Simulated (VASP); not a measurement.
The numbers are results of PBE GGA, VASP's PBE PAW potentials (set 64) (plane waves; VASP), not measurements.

VASP input:

File KPOINTS:
```
K-points
0
gamma
 7 7 1
```

### INCAR
```
ALGO = Normal
DIPOL = 0.5 0.5 0.5
EDIFF = 1E-5
EDIFFG = -0.03
ENCUT = 450
GGA = PE
IBRION = 2
IDIPOL = 3
ISIF = 2
ISMEAR = 0
LASPH = T
LCHARG = F
LDIPOL = T
LMAXMIX = 6
LREAL = F
LWAVE = T
NELM = 100
NELMIN = 4
NSW = 50
PREC = Normal
SIGMA = 0.05
SYSTEM = HfO2(111) slab
```

**POSCAR**
```
HfO2(111) slab
1
    3.5867219486     0.0000000000    -0.0000000000
   -1.7933609743     3.1061927382     0.0000000000
   -0.0000000000    -0.0000000000    26.6917196551
O Hf
8 4
Direct
  0.3333330000   0.6666670000   0.3079950000
  0.0000000000   0.0000000000   0.4177120000
  0.6666670000   0.3333330000   0.3628530000
  0.6666670000   0.3333330000   0.5274290000
  0.3333330000   0.6666670000   0.4725710000
  0.3333330000   0.6666670000   0.6371470000
  0.0000000000   0.0000000000   0.5822880000
  0.6666670000   0.3333330000   0.6920050000
  0.0000000000   0.0000000000   0.3354240000
  0.6666670000   0.3333330000   0.4451410000
  0.3333330000   0.6666670000   0.5548590000
  0.0000000000   0.0000000000   0.6645760000
```

POTCAR, in this order: O Hf_pv (PBE.64 set). Program: vasp_std.

### Question
Estimate the energy per atom (σ→0).

### Answer

energy per atom (σ→0): -9.985 eV/atom

OSZICAR:
```
...
DAV:   4    -0.119820585816E+03    0.56331E-05   -0.60042E-05   988   0.399E-02
   7 F= -.11982059E+03 E0= -.11982059E+03  d E =-.131513E-02
       N       E                     dE             d eps       ncg     rms          rms(c)
DAV:   1    -0.119820655813E+03   -0.64364E-04   -0.87948E-02   832   0.147E+00    0.190E-01
DAV:   2    -0.119820841585E+03   -0.18577E-03   -0.20168E-03   884   0.211E-01    0.108E-01
DAV:   3    -0.119820825790E+03    0.15796E-04   -0.83972E-05   940   0.558E-02    0.630E-02
DAV:   4    -0.119820823423E+03    0.23671E-05   -0.20170E-05   728   0.240E-02
   8 F= -.11982082E+03 E0= -.11982082E+03  d E =-.237606E-03
```

The cell is a thin slab with vacuum, built from HfO2 (fluorite, the high-temperature cubic form, which is unstable at 0 K; the monoclinic form is the stable one): (111) face.
